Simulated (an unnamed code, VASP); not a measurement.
# Cross-check of Rb2TcCl6 between VASP and the unnamed code, part 2 of 2

One calculation is typed for both programs; each brings its own data sets. How far apart do they land? The cell is generated by rule, not measured, and may not be a known phase. The cell is taken from a series of runs on this material, whose earlier steps may have relaxed, scaled, displaced or heated it; both programs get it as it stands.

VASP 6.6.1 and the unnamed code.

So far: The structure; the unnamed code: single point, LDA.

## Step 3: VASP: single point, LDA

Level of this step: VASP Kohn-Sham DFT of a periodic cell, LDA, VASP PAW LDA potentials, recommended; plane waves and PAW (Rb_sv, Tc_pv, Cl); invented cell (VASP).

The same cell, functional (in two slightly different forms), mesh and smearing now go to VASP, with its own data sets.

Lines of VASP's logs that name or quote its potential files are left out.

File INCAR:

```
PREC = Accurate
ENCUT = 520
EDIFF = 1E-6
ISMEAR = 0
SIGMA = 0.08
LREAL = F
LASPH = T
NELM = 80
ALGO = Normal
ISIF = 2
LWAVE = F
LCHARG = F
NBANDS = 46
```

File POSCAR:

```
Rb2TcCl6
1.0
    4.7367477900      0.0000000000      4.7367477900
    4.7367477900      4.7367477900      0.0000000000
    0.0000000000      4.7367477900      4.7367477900
Rb Tc Cl
2 1 6
Direct
    0.2500000000      0.2500000000      0.2500000000
    0.7500000000      0.7500000000      0.7500000000
    0.0000000000      0.0000000000      0.0000000000
    0.2444927000      0.2444927000      0.7555073000
    0.7555073000      0.7555073000      0.2444927000
    0.2444927000      0.7555073000      0.2444927000
    0.7555073000      0.2444927000      0.7555073000
    0.7555073000      0.2444927000      0.2444927000
    0.2444927000      0.7555073000      0.7555073000
```

File KPOINTS:

```
Automatic mesh
0
Gamma
  4 4 4
```

The projector-augmented-wave data sets are Rb_sv, Tc_pv and Cl (LDA family, release 64).

Command:

```sh
mpirun -np 1 vasp_std > vasp.out
```

Numbers of over 12 decimals in the logs are rounded to 6 here.

Output:

```text
[banner, memory and clock lines left out]
POSCAR found type information on POSCAR RbTcCl
 POSCAR found :  3 types and       9 ions
 LDA part: xc-table for (Slater(with rela. corr.)+CA(PZ))
 , standard interpolation
 POSCAR, INCAR and KPOINTS ok, starting setup
 FFT: planning ... GRIDC
 FFT: planning ... GRID_SOFT
 FFT: planning ... GRID
 WAVECAR not read
 entering main loop
N       E                     dE             d eps       ncg     rms          rms(c)
DAV:   1     0.592792663509E+03    0.59279E+03   -0.34984E+04   760   0.141E+03
DAV:   2    -0.361078692031E-01   -0.59283E+03   -0.58206E+03   956   0.312E+02
DAV:   3    -0.409331634765E+02   -0.40897E+02   -0.40679E+02   962   0.876E+01
DAV:   4    -0.418546650876E+02   -0.92150E+00   -0.91813E+00  1040   0.129E+01
DAV:   5    -0.418866660511E+02   -0.32001E-01   -0.31996E-01  1054   0.189E+00    0.189E+01
DAV:   6    -0.399757768982E+02    0.19109E+01   -0.13274E+01   816   0.183E+01    0.100E+01
DAV:   7    -0.393439888707E+02    0.63179E+00   -0.31474E+00   814   0.109E+01    0.628E+00
DAV:   8    -0.392553002032E+02    0.88689E-01   -0.26581E-01   880   0.277E+00    0.158E+00
DAV:   9    -0.392549807034E+02    0.31950E-03   -0.18849E-02   970   0.509E-01    0.450E-01
DAV:  10    -0.392541318470E+02    0.84886E-03   -0.82760E-03   840   0.466E-01    0.206E-01
DAV:  11    -0.392538984682E+02    0.23338E-03   -0.15177E-03   826   0.225E-01    0.835E-02
DAV:  12    -0.392538838686E+02    0.14600E-04   -0.87741E-05   856   0.575E-02    0.446E-02
DAV:  13    -0.392538846153E+02   -0.74667E-06   -0.22533E-05   922   0.213E-02    0.503E-03
DAV:  14    -0.392538846739E+02   -0.58675E-07   -0.15178E-06   560   0.540E-03
   1 F= -.39253885E+02 E0= -.39233834E+02  d E =-.401007E-01
```

OUTCAR, selected parts (step 3):

```text
 ion  position               nearest neighbor table
   1  0.250  0.250  0.250-   5 3.35   7 3.35   8 3.35   5 3.35   6 3.35   9 3.35   4 3.35   7 3.35
                             9 3.35   4 3.35   6 3.35   8 3.35   3 4.10   3 4.10   3 4.10   3 4.10
   2  0.750  0.750  0.750-   5 3.35   7 3.35   9 3.35   5 3.35   6 3.35   8 3.35   4 3.35   7 3.35
                             8 3.35   4 3.35   6 3.35   9 3.35   3 4.10   3 4.10   3 4.10   3 4.10
   3  0.000  0.000  0.000-   4 2.32   5 2.32   6 2.32   7 2.32   8 2.32   9 2.32   1 4.10   2 4.10
                             2 4.10   2 4.10   2 4.10   1 4.10   1 4.10   1 4.10
   4  0.244  0.244  0.756-   3 2.32   2 3.35   1 3.35   2 3.35   1 3.35
   5  0.756  0.756  0.244-   3 2.32   2 3.35   2 3.35   1 3.35   1 3.35
   6  0.244  0.756  0.244-   3 2.32   2 3.35   1 3.35   2 3.35   1 3.35
   7  0.756  0.244  0.756-   3 2.32   2 3.35   2 3.35   1 3.35   1 3.35
   8  0.756  0.244  0.244-   3 2.32   2 3.35   1 3.35   2 3.35   1 3.35
   9  0.244  0.756  0.756-   3 2.32   2 3.35   2 3.35   1 3.35   1 3.35

----------------------------------------------------------------------------------------

  volume of cell :     212.5547

  direct lattice vectors                    reciprocal lattice vectors
     4.736747790  0.000000000  4.736747790     0.105557657 -0.105557657  0.105557657
     4.736747790  4.736747790  0.000000000     0.105557657  0.105557657 -0.105557657
     0.000000000  4.736747790  4.736747790    -0.105557657  0.105557657  0.105557657

 Following reciprocal coordinates:
[...]
25      -1.6745      2.00000
     26      -1.3051      2.00000
     27      -0.2850      2.00000
     28      -0.2850      2.00000
     29      -0.2445      2.00000
     30       0.0322      2.00000
     31       0.4266      2.00000
     32       0.4266      2.00000
     33       0.5554      2.00000
     34       0.5554      2.00000
     35       0.9516      2.00000
     36       2.0774      2.00000
     37       2.5039      0.34769
     38       2.5039      0.34767
     39       5.0270      0.00000
     40       5.6708      0.00000
     41       7.7818      0.00000
     42       8.0318      0.00000
     43       8.2035      0.00000
     44       8.7602      0.00000
     45       9.2568      0.00000
     46       9.3843      0.00000

 k-point     5 :       0.5000    0.2500    0.0000
  band No.  band energies     occupation
      1     -36.9757      2.00000
      2     -36.9757      2.00000
      3     -36.9757      2.00000
      4     -22.9170      2.00000
      5     -22.9130      2.00000
      6     -12.9749      2.00000
      7     -12.5589      2.00000
      8     -12.3153      2.00000
      9     -12.3045      2.00000
     10     -12.1994      2.00000
     11     -12.1592      2.00000
     12      -7.1987      2.00000
     13      -7.1925      2.00000
     14      -7.1798      2.00000
     15      -7.1472      2.00000
     16      -7.1123      2.00000
     17      -7.0861      2.00000
     18      -3.0130      2.00000
     19      -2.5889      2.00000
     20      -2.4335      2.00000
     21      -2.3444      2.00000
     22      -1.9721      2.00000
     23      -1.9215      2.00000
     24      -1.7828      2.00000
     25      -1.2759      2.00000
     26      -1.1776      2.00000
     27      -0.6369      2.00000
     28      -0.6174      2.00000
     29      -0.2952      2.00000
     30      -0.0737      2.00000
     31       0.1040      2.00000
     32       0.1732      2.00000
     33       0.2254      2.00000
     34       0.4476      2.00000
     35       0.7461      2.00000
     36       2.2368      1.99984
     37       2.5989      0.00885
     38       2.6359      0.00107
     39       4.8361      0.00000
     40       5.4659      0.00000
     41       8.7487      0.00000
     42       8.9990      0.00000
     43       9.1018      0.00000
     44       9.1942      0.00000
     45       9.6367      0.00000
     46       9.9512      0.00000

 k-point     6 :      -0.2500    0.2500    0.0000
  band No.  band energies     occupation
      1     -36.9757      2.00000
      2     -36.9757      2.00000
      3     -36.9757      2.00000
      4     -22.9180      2.00000
      5     -22.9123      2.00000
      6     -13.0038      2.00000
      7     -12.5357      2.00000
      8     -12.3262      2.00000
      9     -12.2831      2.00000
     10     -12.1973      2.00000
     11     -12.1376      2.00000
     12      -7.2570      2.00000
     13      -7.1928      2.00000
     14      -7.1802      2.00000
     15      -7.1525      2.00000
     16      -7.1390      2.00000
     17      -7.1068      2.00000
     18      -2.8314      2.00000
     19      -2.7286      2.00000
     20      -2.5755      2.00000
     21      -2.2916      2.00000
     22      -2.0173      2.00000
     23      -2.0076      2.00000
     24      -1.6333      2.00000
     25      -1.5633      2.00000
     26      -1.0240      2.00000
     27      -0.6715      2.00000
     28      -0.4229      2.00000
     29      -0.2233      2.00000
     30      -0.0357      2.00000
     31       0.0470      2.00000
     32       0.4206      2.00000
     33       0.4491      2.00000
     34       0.5610      2.00000
     35       0.5935      2.00000
     36       2.4001      1.62985
     37       2.4350      1.21924
     38       2.5064      0.32582
     39       5.1999      0.00000
     40       5.2642      0.00000
     41       8.3742      0.00000
     42       8.7015      0.00000
     43       8.7790      0.00000
     44       8.9448      0.00000
     45       9.4769      0.00000
     46       9.8389      0.00000

 k-point     7 :       0.5000    0.5000    0.0000
  band No.  band energies     occupation
      1     -36.9757      2.00000
      2     -36.9757      2.00000
      3     -36.9757      2.00000
      4     -22.9177      2.00000
      5     -22.9121      2.00000
      6     -12.9732      2.00000
      7     -12.5020      2.00000
      8     -12.3028      2.00000
      9     -12.3028      2.00000
     10     -12.2789      2.00000
     11     -12.1820      2.00000
     12      -7.1690      2.00000
     13      -7.1690      2.00000
     14      -7.1510      2.00000
     15      -7.1510      2.00000
     16      -7.1039      2.00000
     17      -7.0568      2.00000
     18      -3.2189      2.00000
     19      -2.6324      2.00000
     20      -2.1893      2.00000
     21      -2.1722      2.00000
     22      -1.8457      2.00000
     23      -1.8457      2.00000
     24      -1.6140      2.00000
     25      -1.6140      2.00000
     26      -1.1175      2.00000
     27      -0.7874      2.00000
     28      -0.4292      2.00000
     29      -0.3599      2.00000
     30      -0.3599      2.00000
     31      -0.1567      2.00000
     32      -0.1567      2.00000
     33       0.3616      2.00000
     34       0.3616      2.00000
     35       0.9337      2.00000
     36       2.0250      2.00000
     37       2.7757      0.00000
     38       2.7757      0.00000
     39       4.4305      0.00000
     40       5.6695      0.00000
     41       8.8681      0.00000
     42       9.2350      0.00000
     43       9.2773      0.00000
     44       9.5248      0.00000
     45      10.0064      0.00000
     46      10.0337      0.00000

------------------------ aborting loop because EDIFF is reached ----------------------------------------

  FORCE on cell =-STRESS in cart. coord.  units (eV):
  Direction    XX          YY          ZZ          XY          YZ          ZX
  --------------------------------------------------------------------------------------
  augment   -54.74007   -54.74007   -54.74007    -0.00006    -0.00006    -0.00006
  -------------------------------------------------------------------------------------
  Total       -0.1101495     -0.1101495     -0.1101495      0.0000000      0.0000000     -0.0000000
  in kB       -0.8302754     -0.8302754     -0.8302754      0.0000000      0.0000000     -0.0000000
  external PRESSURE =      -0.8302754 kB  Pullay stress =       0.0000000 kB

 VOLUME and BASIS-vectors are now :
 -----------------------------------------------------------------------------
  energy-cutoff  :      520.00
  volume of cell :      212.55
      direct lattice vectors                 reciprocal lattice vectors
     4.736747790  0.000000000  4.736747790     0.105557657 -0.105557657  0.105557657
     4.736747790  4.736747790  0.000000000     0.105557657  0.105557657 -0.105557657
     0.000000000  4.736747790  4.736747790    -0.105557657  0.105557657  0.105557657

 POSITION                                       TOTAL-FORCE (eV/Angst)
 -----------------------------------------------------------------------------------
      2.36837      2.36837      2.36837         0.000000     -0.000000     -0.000000
      7.10512      7.10512      7.10512         0.000000     -0.000000     -0.000000
      0.00000      0.00000      0.00000         0.000000     -0.000000     -0.000000
      2.31620      4.73675      4.73675        -0.023555     -0.000000     -0.000000
      7.15730      4.73675      4.73675         0.023555     -0.000000     -0.000000
      4.73675      4.73675      2.31620         0.000000     -0.000000     -0.023555
      4.73675      4.73675      7.15730         0.000000     -0.000000      0.023555
      4.73675      2.31620      4.73675         0.000000     -0.023555     -0.000000
      4.73675      7.15730      4.73675         0.000000      0.023555     -0.000000
 -----------------------------------------------------------------------------------
    total drift:                                0.000000      0.000000      0.000000

  FREE ENERGIE OF THE ION-ELECTRON SYSTEM (eV)
  ---------------------------------------------------
  free  energy   TOTEN  =       -39.2538846739 eV

  energy  without entropy=      -39.2137839924  energy(sigma->0) =      -39.23383433

[... 1 further part left out ...]
```

The run ends at a pressure of -0.08 GPa, with forces up to 0.024 eV/Å.

## Step 4: Comparison

Known differences besides the potentials themselves: the two LDA forms differ slightly; the data sets hold 75 valence electrons in the unnamed code (on its default PAW (the set named soft_2) files) and 73 in VASP; the cutoff is 500 eV in the unnamed code and 520 eV in VASP; VASP's log shows a relativistic correction to its local exchange, the unnamed code's none. Total energies have different zeros and are not compared.

The two programs side by side:

```csv
quantity,unnamed code,VASP,difference
pressure (GPa),0.01,-0.08,+0.09
```

The largest component of a force difference here is 22 meV/Å.

## Step 5: What came out

| Quantity | Value |
| --- | --- |
| difference in pressure (single point, LDA) | 0.092 GPa |
| r.m.s. force difference (single point, LDA) | 10 meV/Å |

In words: The r.m.s. force difference is 10 meV/Å (single point, LDA), within the 12 meV/Å picked in this series as the mark of a large difference. The data sets hold unlike numbers of valence electrons (75 in the unnamed code and 73 in VASP), so part of the differences may come from the potentials. How closely two codes agree says nothing of how well the functional describes the real material.

[Lines on the potential files, build, host, timing and source positions are cut from VASP's logs without a mark.]

[Logs are printed without paths, hosts, clocks, repeated set-up lines and the standing remarks that a program may print on its own settings, such as how far it seeks lower states.]

[Hosts, paths, dates, database ids (printed as entryN), source tags and the programs' standing remarks are cut or masked in the printed files.]

[VASP runs that did not converge can be left out without a line of their own.]
